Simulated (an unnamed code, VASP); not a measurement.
## Cross-check of Ta2CS2 (Ta2CS2 MXene, 3 layers, AB) between VASP and the unnamed code

One calculation is typed for both programs; each brings its own data sets. How far apart do they land? The structure shown is the start of the unnamed-code relaxation below; VASP solves that cell, so the two are compared at the walk's first step.

Calculated with the unnamed code; plane waves, with VASP 6.6.1 beside it; LDA.

## Step 1: The starting structure

The cell holds 15 atoms: 6 S, 6 Ta and 3 C. Cell: a = 3.226 Å, b = 3.226 Å, c = 79.649 Å, α = 90.0°, β = 90.0°, γ = 120.0°. Vacuum lies along c.

## Step 2: unnamed code: relaxation, LDA

The unnamed code runs on its default PAW (the set named soft_2) files.

The two programs are compared at the cell with which this relaxation starts, whose forces are those of its first step.

Input file input.yaml:

```yaml
crystal:
  lattice:
    - [3.22608, 0.0, 0.0]
    - [-1.61304, 2.7938672346, 0.0]
    - [0.0, 0.0, 79.649194224]
  atoms:
    - { symbol: S, position: [0.3333333333, 0.6666666667, 0.3471472658] }
    - { symbol: Ta, position: [0.6666666667, 0.3333333333, 0.3695614765] }
    - { symbol: C, position: [0.0, 0.0, 0.3855431224] }
    - { symbol: Ta, position: [0.3333333333, 0.6666666667, 0.4015247683] }
    - { symbol: S, position: [0.6666666667, 0.3333333333, 0.423938979] }
    - { symbol: S, position: [0.6666666667, 0.3333333333, 0.4616041434] }
    - { symbol: Ta, position: [0.0, 0.0, 0.4840183541] }
    - { symbol: C, position: [0.3333333333, 0.6666666667, 0.5] }
    - { symbol: Ta, position: [0.6666666667, 0.3333333333, 0.5159816459] }
    - { symbol: S, position: [0.0, 0.0, 0.5383958566] }
    - { symbol: S, position: [0.3333333333, 0.6666666667, 0.576061021] }
    - { symbol: Ta, position: [0.6666666667, 0.3333333333, 0.5984752317] }
    - { symbol: C, position: [0.0, 0.0, 0.6144568776] }
    - { symbol: Ta, position: [0.3333333333, 0.6666666667, 0.6304385235] }
    - { symbol: S, position: [0.6666666667, 0.3333333333, 0.6528527342] }
  periodic: [true, true, false]
kpoints:
  mp_grid: { grid: [10, 10, 1] }
hamiltonian:
  xc: lda
scf:
  occupations: { method: fermi_dirac, width: 0.05 }
  convergence: { dr2_threshold: 1.0e-09 }
relax:
  f_tol: 0.015
  max_steps: 90
  cell: {}
output:
  write_potential: true
  write_density: true
  volumetric_format: npy
```

Run with:

```console
$ dft run input.yaml --threads 4 --pin off --max-ram 6144MiB --backend cpu --events-out ev --progress --plain --runs-dir out
```

Numbers of over 12 decimals in the logs are rounded to 6 here.

The program printed:

```text
Warning: relax.cell: scf.convergence.dr2_threshold = 1e-9 eV is looser than the 1.27132957934e-10 eV advised for a relaxation that steers and ends on the stress (1e-10 eV for each atom of the cell: 15, times the square of relax.cell.stress_2d_tol = 0.05 N/m over 34.3 Å (the atoms' height at the walk's start and 5 Å past either face), 1.456e-2 GPa, over a crystal's default 0.05). What an SCF threshold leaves in a stress goes as its square root, and in the free energy as the threshold itself, and one threshold admits the most on a small cell: [figures from the program's tests cut] Set scf.convergence.dr2_threshold to 1.27132957934e-10 eV or tighter. [rest of the remark cut]
Engine: dft, aarch64-unknown-linux-gnu
Pseudopotentials: kind: paw
Pseudopotential: S, paw, valence charge 6, recommended cutoff 420 eV (normal), S.paw
Pseudopotential: Ta, paw, valence charge 13, recommended cutoff 420 eV (normal), Ta.paw
Pseudopotential: C, paw, valence charge 4, recommended cutoff 420 eV (normal), C.paw
Functional definition: SPW92
  exchange = slater_x
  correlation = pw_c
Crystal: 15 atoms, lattice volume = 717.897 Å³
Basis set: ecut = 420 eV, 14283 PW (Γ)
Bands: 78, of which v1, the nominal top of the filled ones, is band 63 counted from 1 (62 counted from 0)
Symmetry: 6 space group operations
Space group: P3m1 (ITA 156), of the structure as read, at distance tolerance 9.0e-5 Å
k-points: 14 of 100 (time reversal used)
Non-local potential: S, projectors of the file, l = 0: 2, l = 1: 2, l = 2: 2
Non-local potential: Ta, projectors of the file, l = 0: 3, l = 1: 2, l = 2: 2, l = 3: 1
Non-local potential: C, projectors of the file, l = 0: 2, l = 1: 2, l = 2: 1
PAW form: soft (Blöchl's): semilocal exchange-correlation on the pseudo side does not see the compensation charge
PAW frozen core: S, regenerated for the run's functional, and the local potential with it (the file was generated under x = pbe(κ = 0.804, μ = 0.219515), c = pbe(β = 0.066725))
PAW frozen core: Ta, regenerated for the run's functional, and the local potential with it (the file was generated under x = pbe(κ = 0.804, μ = 0.219515), c = pbe(β = 0.066725))
PAW frozen core: C, regenerated for the run's functional, and the local potential with it (the file was generated under x = pbe(κ = 0.804, μ = 0.219515), c = pbe(β = 0.066725))
PAW one-centre angular grid: S, 110 points (default); XC on 64 Gauss nodes
PAW one-centre angular grid: Ta, 590 points (default); XC on 64 Gauss nodes
PAW one-centre angular grid: C, 110 points (default); XC on 64 Gauss nodes
Initial density: superposition of atomic densities (neutral atoms: chi_scale 0, normalization atom), corrected by the library's trained network
Initial wavefunctions: pseudopotential atomic-orbital guess
Functional: x = slater, c = lda
SCF iter   1: F=—  HF=-64054.953255 eV  |F-HF|=—  |Δ(HF+E_count)|=         —  Δρ=6.23e-3  dr2=1.39e0  ethr=1.77e-3  ⟨swp⟩=11.6  Hψ=6898  notcnv=0  defer=19
preconditioner: auto → LDOS  [metal: Δε(μ)=0.021 eV  Ē_g=7.566 eV  σ=0.050 eV  W_gap=0.10  n_scr=50 (ndim 8)  ℏωp=12.2 eV  f_vac=0.650  D(μ)=4.30/eV (n_scr^D=26)  β→1.0]
SCF iter   2: F=—  HF=-64054.918036 eV  |F-HF|=—  |Δ(HF+E_count)|=   3.52e-2  Δρ=4.64e-3  dr2=7.65e-1  ethr=1.11e-3  ⟨swp⟩=4.4  Hψ=2342  notcnv=0  defer=65
SCF iter   3: F=—  HF=-64054.833650 eV  |F-HF|=—  |Δ(HF+E_count)|=   8.44e-2  Δρ=6.96e-4  dr2=1.13e-2  ethr=6.07e-4  ⟨swp⟩=3.6  Hψ=1804  notcnv=0  defer=65
SCF iter   4: F=—  HF=-64054.835386 eV  |F-HF|=—  |Δ(HF+E_count)|=   1.74e-3  Δρ=2.73e-4  dr2=5.75e-4  ethr=9.01e-6  ⟨swp⟩=3.3  Hψ=2562  notcnv=0  defer=65
SCF iter   5: F=—  HF=-64054.835375 eV  |F-HF|=—  |Δ(HF+E_count)|=   1.10e-5  Δρ=8.33e-5  dr2=7.48e-5  ethr=4.57e-7  ⟨swp⟩=3.4  Hψ=2300  notcnv=0  defer=65
SCF iter   6: F=—  HF=-64054.835376 eV  |F-HF|=—  |Δ(HF+E_count)|=   1.45e-6  Δρ=1.77e-5  dr2=4.64e-6  ethr=5.94e-8  ⟨swp⟩=3.2  Hψ=2169  notcnv=0  defer=65
SCF iter   7: F=—  HF=-64054.835331 eV  |F-HF|=—  |Δ(HF+E_count)|=   4.50e-5  Δρ=5.28e-6  dr2=2.91e-7  ethr=3.68e-9  ⟨swp⟩=3.4  Hψ=2415  notcnv=0  defer=65
SCF iter   8: F=—  HF=-64054.835331 eV  |F-HF|=—  |Δ(HF+E_count)|=   1.22e-7  Δρ=1.69e-6  dr2=4.59e-8  ethr=2.31e-10  ⟨swp⟩=3.6  Hψ=2560  notcnv=0  defer=65
SCF iter   9: F=—  HF=-64054.835331 eV  |F-HF|=—  |Δ(HF+E_count)|=   3.37e-9  Δρ=4.76e-7  dr2=1.80e-9  ethr=3.64e-11  ⟨swp⟩=3.4  Hψ=2055  notcnv=0  defer=65
[...]
SCF converged after 4 iterations
Free energy (F): -64056.956172 eV
Harris-Foulkes:  -64056.956172 eV  (|F-HF|=8.29e-10)
Internal energy: -64056.925199 eV  (E = F + TS)
E sigma→0 (E₀):  -64056.940686 eV
Entropy (-TS):   -0.030974 eV (-2.065 meV/atom)
Fermi energy:    -5.644331 eV
--- Per-component energies (eV) ---
  E_band       = -3245.597191
  E_kinetic    = 3126.829739
  E_local      = -1831495.671654  (includes V_loc(G=0)·N_el)
  E_nonlocal   = 383.277235
  E_hartree    = 913725.447057
  E_xc         = -2033.265187
  E_vxc        = -1943.562225  (∫ρ·V_xc dr)
  E_paw        = -52583.292751  (= ΣΔE_a)
  E_vpaw       = -767.369448  (= ΣTr[D̂ρ^β])
  E_aug_tail   = 0.000789  (compensation charges beyond the density's cutoff)
  E_ewald      = 904817.088474
  E_core_change = 2.661099  (= ΣΔE_core)
  E_smearing   = -0.030974  (= −TS)
  E_closure    = -0.000000  (closes the sum)
  Σ components = -64056.956172   (vs F -64056.956172, Δ=0.00e0)
--- Forces (eV/Å), atoms counted from 1 ---
  atom   1  S     -0.00000000    -0.00000000     0.00119464
  atom   2  Ta     0.00000000    -0.00000000     0.00014988
  atom   3  C     -0.00000000    -0.00000000     0.00087834
  atom   4  Ta     0.00000000     0.00000000     0.00057242
  atom   5  S      0.00000000     0.00000000    -0.00149094
  atom   6  S     -0.00000000    -0.00000000     0.00152939
  atom   7  Ta     0.00000000    -0.00000000    -0.00416327
  atom   8  C     -0.00000000    -0.00000000     0.00550919
  atom   9  Ta     0.00000000     0.00000000    -0.00515173
  atom  10  S     -0.00000000     0.00000000     0.00206795
  atom  11  S      0.00000000    -0.00000000    -0.00214098
  atom  12  Ta    -0.00000000    -0.00000000     0.00610078
  atom  13  C      0.00000000     0.00000000    -0.00553039
  atom  14  Ta    -0.00000000     0.00000000     0.00227435
  atom  15  S      0.00000000     0.00000000    -0.00027901
  max |Σ_I F_I| component: 1.52e-3 eV/Å
--- 2D stress c σ (N/m, compression-positive) ---
       -0.010836       0.000000      -0.000000
        0.000000      -0.010836       0.000000
       -0.000000       0.000000      -0.000000
  P = ½ c Tr σ = -0.0108 N/m
--- Band table (eV; the first three rows and the last of 14) ---
  k-point 0: bands = [... 59 lower, -6.3575, -5.9198, -5.7832, -5.7832, -5.7283, -5.7283, -5.7060, -5.7060, ... 11 higher]
  k-point 1: bands = [... 59 lower, -6.8873, -6.2880, -6.1850, -6.1313, -5.3319, -5.2905, -5.2729, -5.2176, ... 11 higher]
  k-point 2: bands = [... 59 lower, -7.2249, -7.0147, -6.9018, -6.7944, -4.9609, -4.9229, -4.9108, -4.7753, ... 11 higher]
  k-point 13: bands = [... 59 lower, -8.6654, -5.2525, -5.1779, -5.0693, -5.0329, -4.9723, -4.8953, -3.9076, ... 11 higher]
  the weakly bound empty levels are not read free of the cell's end (no_gap_told)
--- Relaxed structure (8 steps of the walk, 8 accepted, 1 SCFs on fresh bases) ---
  F+E_penalty+E_count = -64056.95617243 eV   max|allowed force component| = 5.999e-3 eV/Å   (the final SCF, on the basis selected at the relaxed cell)
  cell:  # Å, volume = 717.6084 Å³
    - [3.225431, 0, 0]
    - [-1.612715, 2.793305, 0]
    - [0, 0, 79.649194224]
  atoms:
    - { symbol: S, position: [0.333333, 0.666667, 0.354239] }
    - { symbol: Ta, position: [0.666667, 0.333333, 0.374523] }
    - { symbol: C, position: [-6.618629962191358e-18, -1.8503717076816675e-17, 0.389220] }
    - { symbol: Ta, position: [0.333333, 0.666667, 0.403957] }
    - { symbol: S, position: [0.666667, 0.333333, 0.424235] }
    - { symbol: S, position: [0.666667, 0.333333, 0.467480] }
    - { symbol: Ta, position: [-6.437004670229628e-18, -1.8503717076816684e-17, 0.487753] }
    - { symbol: C, position: [0.333333, 0.666667, 0.502472] }
    - { symbol: Ta, position: [0.666667, 0.333333, 0.517217] }
    - { symbol: S, position: [-2.122605243560657e-17, -1.850371707681669e-17, 0.537458] }
    - { symbol: S, position: [0.333333, 0.666667, 0.573305] }
    - { symbol: Ta, position: [0.666667, 0.333333, 0.593550] }
    - { symbol: C, position: [-3.7721712716188686e-17, -1.8503717076816672e-17, 0.608307] }
    - { symbol: Ta, position: [0.333333, 0.666667, 0.622999] }
    - { symbol: S, position: [0.666667, 0.333333, 0.643284] }
```

The job ended after 3.7 min (4 threads of Arm Neoverse V2, shared host; peak memory 1.7 GiB).

In the SCF lines HF is the Harris–Foulkes energy and dr2 the Hartree energy of the density residual, in eV; the loop may stop once dr2 is under the threshold and the program's other checks hold. Hψ counts applications of the Hamiltonian.

(Continued in part 2 of 2.)

[Lines on the potential files, build, host, timing and source positions are cut from VASP's logs without a mark.]

[Logs are printed without paths, hosts, clocks, repeated set-up lines and the standing remarks that a program may print on its own settings, such as how far it seeks lower states.]

[Hosts, paths, dates, database ids (printed as entryN), source tags and the programs' standing remarks are cut or masked in the printed files.]

[VASP runs that did not converge can be left out without a line of their own.]
